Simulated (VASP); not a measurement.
OSZICAR of a VASP run on YN (rock salt):

**OSZICAR**
```
       N       E                     dE             d eps       ncg     rms          rms(c)
DAV:   1     0.590166742382E+02    0.59017E+02   -0.88940E+03   840   0.136E+03
DAV:   2    -0.186018791388E+02   -0.77619E+02   -0.70611E+02  1144   0.262E+02
DAV:   3    -0.219861986979E+02   -0.33843E+01   -0.33518E+01  1104   0.478E+01
DAV:   4    -0.220835576372E+02   -0.97359E-01   -0.97312E-01  1060   0.771E+00
DAV:   5    -0.220865482711E+02   -0.29906E-02   -0.29905E-02  1084   0.107E+00    0.347E+01
DAV:   6    -0.184264454241E+02    0.36601E+01   -0.18171E+01   988   0.321E+01    0.353E+01
DAV:   7    -0.182830650047E+02    0.14338E+00   -0.13168E+00  1024   0.878E+00    0.257E+01
DAV:   8    -0.182761725844E+02    0.68924E-02   -0.25117E-01  1048   0.472E+00    0.868E+00
DAV:   9    -0.182663949723E+02    0.97776E-02   -0.40676E-02  1032   0.169E+00    0.712E-01
DAV:  10    -0.182664831144E+02   -0.88142E-04   -0.61986E-04  1052   0.261E-01    0.615E-01
DAV:  11    -0.182666297797E+02   -0.14667E-03   -0.79055E-04   936   0.315E-01    0.943E-02
DAV:  12    -0.182666234269E+02    0.63528E-05   -0.79476E-05   984   0.832E-02    0.110E-01
DAV:  13    -0.182666227052E+02    0.72177E-06   -0.49163E-06  1104   0.201E-02    0.315E-02
DAV:  14    -0.182666225337E+02    0.17143E-06   -0.59843E-07  1008   0.762E-03    0.134E-02
DAV:  15    -0.182666223644E+02    0.16931E-06   -0.29015E-07   936   0.562E-03    0.950E-04
DAV:  16    -0.182666223525E+02    0.11882E-07   -0.51878E-09   456   0.791E-04
   1 F= -.18266622E+02 E0= -.18266609E+02  d E =-.259596E-04
```

**Question.** Which electronic solver shows in the log?

**Answer.** It is blocked Davidson (ALGO = Normal, or the opening steps of other solvers). The INCAR had ALGO = Normal.

**Question.** Can the final energy be trusted as converged?

**Answer.** The run converged. It stopped with EDIFF = 1E-7, NELM = 100 (PW91 GGA, plane waves, VASP's PBE PAW potentials (set 64)).

The compound is YN in the rock salt structure. This cell is one point of a volume scan, at 0.94 of the reference volume.
